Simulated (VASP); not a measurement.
Calculation: PBEsol GGA, VASP's PBE PAW potentials (set 64) (plane waves; VASP 6.6.1).

Input for VASP

INCAR:
```
ALGO = Normal
EDIFF = 1E-6
ENCUT = 300
GGA = PS
ISIF = 2
ISMEAR = 0
ISPIN = 2
LASPH = .TRUE.
LCHARG = .FALSE.
LMAXMIX = 4
LORBIT = 11
LREAL = .FALSE.
LWAVE = .FALSE.
MAGMOM = 4.0 4.0 4.0 4.0 0.0 0.0
NELM = 100
PREC = Accurate
SIGMA = 0.1
SYSTEM = Mn2Sb
```

KPOINTS:
```
Automatic mesh
0
Gamma
3 3 2
0 0 0
```

POSCAR:
```
Mn2Sb
1
    4.0780000000     0.0000000000     0.0000000000
    0.0000000000     4.0780000000     0.0000000000
    0.0000000000     0.0000000000     6.5570000000
Mn Sb
4 2
Direct
  0.0000000000   0.0000000000   0.0000000000
  0.5000000000   0.5000000000   0.0000000000
  0.5000000000   0.0000000000   0.2897000000
  0.0000000000   0.5000000000   0.7103000000
  0.5000000000   0.0000000000   0.7207000000
  0.0000000000   0.5000000000   0.2793000000
```

POTCAR, in this order: Mn_pv Sb (PBE.64 set). Program: vasp_std.

Output

**OSZICAR**
```
       N       E                     dE             d eps       ncg     rms          rms(c)
DAV:   1     0.527650201435E+03    0.52765E+03   -0.26237E+04  1272   0.108E+03
DAV:   2    -0.161768606271E+02   -0.54383E+03   -0.52036E+03  1115   0.366E+02
DAV:   3    -0.488892651413E+02   -0.32712E+02   -0.31626E+02  1231   0.104E+02
DAV:   4    -0.496348055977E+02   -0.74554E+00   -0.74252E+00  1168   0.148E+01
DAV:   5    -0.496482746578E+02   -0.13469E-01   -0.13468E-01  1185   0.226E+00    0.207E+01
DAV:   6    -0.491108639495E+02    0.53741E+00   -0.37391E+01  1146   0.481E+01    0.268E+01
DAV:   7    -0.505229802040E+02   -0.14121E+01   -0.38507E+01  1199   0.485E+01    0.289E+01
DAV:   8    -0.462251937844E+02    0.42978E+01   -0.14380E+01  1268   0.268E+01    0.740E+00
DAV:   9    -0.464545376362E+02   -0.22934E+00   -0.10370E+00  1123   0.616E+00    0.423E+00
DAV:  10    -0.465018158759E+02   -0.47278E-01   -0.18866E-01  1228   0.339E+00    0.257E+00
DAV:  11    -0.465195278515E+02   -0.17712E-01   -0.50535E-02  1202   0.143E+00    0.140E+00
DAV:  12    -0.465249870601E+02   -0.54592E-02   -0.13816E-02  1186   0.703E-01    0.453E-01
DAV:  13    -0.465255204667E+02   -0.53341E-03   -0.28008E-03  1227   0.358E-01    0.132E-01
DAV:  14    -0.465255980537E+02   -0.77587E-04   -0.24551E-04  1128   0.145E-01    0.700E-02
DAV:  15    -0.465256227730E+02   -0.24719E-04   -0.39306E-05  1229   0.469E-02    0.363E-02
DAV:  16    -0.465256232991E+02   -0.52614E-06   -0.10606E-05  1125   0.208E-02    0.168E-02
DAV:  17    -0.465256240653E+02   -0.76618E-06   -0.27792E-06   952   0.119E-02
   1 F= -.46525624E+02 E0= -.46510422E+02  d E =-.304039E-01  mag=    13.2650
```

File OUTCAR:
```
------------------------ aborting loop because EDIFF is reached ----------------------------------------
  FORCE on cell =-STRESS in cart. coord.  units (eV):
  Direction    XX          YY          ZZ          XY          YZ          ZX
  --------------------------------------------------------------------------------------
  Total       -5.7772082     -5.7772082     -4.4496427      0.0000000      0.0000000     -0.0000000
  in kB      -84.8846136    -84.8846136    -65.3786722      0.0000000      0.0000000     -0.0000000
  external PRESSURE =     -78.3826331 kB  Pullay stress =       0.0000000 kB
  volume of cell :      109.04
      direct lattice vectors                 reciprocal lattice vectors
     4.078000000  0.000000000  0.000000000     0.245218244  0.000000000  0.000000000
     0.000000000  4.078000000  0.000000000     0.000000000  0.245218244  0.000000000
     0.000000000  0.000000000  6.557000000     0.000000000  0.000000000  0.152508769
 POSITION                                       TOTAL-FORCE (eV/Angst)
 -----------------------------------------------------------------------------------
      0.00000      0.00000      0.00000         0.000000      0.000000      0.000000
      2.03900      2.03900      0.00000         0.000000     -0.000000      0.000000
      2.03900      0.00000      1.89956        -0.000000     -0.000000      0.012465
      0.00000      2.03900      4.65744         0.000000     -0.000000     -0.012465
      2.03900      0.00000      4.72563         0.000000     -0.000000     -0.048025
      0.00000      2.03900      1.83137         0.000000     -0.000000      0.048025
 -----------------------------------------------------------------------------------
    total drift:                                0.000000     -0.000000      0.000000
  FREE ENERGIE OF THE ION-ELECTRON SYSTEM (eV)
  ---------------------------------------------------
  free  energy   TOTEN  =       -46.5256240653 eV

  energy  without entropy=      -46.4952201597  energy(sigma->0) =      -46.51042211

 total charge

# of ion       s       p       d       tot
------------------------------------------
    1        0.274   6.249   5.104  11.628
    2        0.274   6.249   5.104  11.628
    3        0.282   6.192   5.015  11.489
    4        0.282   6.192   5.015  11.489
    5        1.108   1.303   0.062   2.473
    6        1.108   1.303   0.062   2.473
--------------------------------------------------
tot          3.329  27.489  20.361  51.180

 magnetization (x)

# of ion       s       p       d       tot
------------------------------------------
    1        0.002   0.010   2.866   2.878
    2        0.002   0.010   2.866   2.878
    3        0.020   0.023   3.572   3.615
    4        0.020   0.023   3.572   3.615
    5        0.010  -0.107   0.005  -0.092
    6        0.010  -0.107   0.005  -0.092
--------------------------------------------------
tot          0.063  -0.149  12.887  12.801
```
(Selected blocks of OUTCAR.)

At this cut-off the stress carries a Pulay error, which pulls relaxed volumes low. The moments were started parallel, and other spin orders were not tried in this run.

The structure comes from a measured Mn2Sb entry (P4/nmm) of the Crystallography Open Database, whose conditions weren't checked. The cell was not relaxed at this level. The k-mesh is coarse (spacing up to 0.51 per Å, 2π included), so the numbers may not be converged in it.
